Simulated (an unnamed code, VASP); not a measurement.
## TeWS in VASP and in the unnamed code

```
W S Te
1.0
     3.32967    0.00000    0.00000
    -1.66484    2.88358    0.00000
     0.00000    0.00000   32.00000
W S Te
1 1 1
Direct
  0.00000 0.00000 0.50449
  0.33333 0.66667 0.55098
  0.33333 0.66667 0.44453
```

The cell was built by a generator and needn't be a form met in nature.

Alike in both runs: functional PBE; dispersion D3(BJ); k mesh 9 × 9 × 1; occupations gaussian, width 0.02 eV; no spin polarisation.

The unnamed code relaxed the structure, and its values are those at the end. VASP's run is a single point on that final structure, the one shown.

|  | VASP | unnamed code |
| --- | --- | --- |
| version | VASP 6.6.1 | unnamed code |
| potentials or method | VASP PAW PBE potentials, release 64 (W_sv, S, Te) | scalar-relativistic, plane waves, PAW |
| plane-wave cutoff (eV) | 520 | 420 |
| valence electrons in the cell | 26 | 36 |

|  | VASP | unnamed code | unnamed code less VASP |
| --- | --- | --- | --- |
| gap on the k mesh at the Fermi level (eV) | 1.43 | 1.41 | -0.010 |
| least direct gap on the mesh (eV) | 1.67 | 1.67 | +0.001 |
| rms of the force components (eV/Å) | 0.006 | 0.000 | -0.0059 |

The two sets of potentials don't hold the same shells in valence.

Caveats: spin-orbit coupling is left out, which moves the levels of the heavy elements. A hybrid or GW would open this gap; PBE tends to underestimate it.
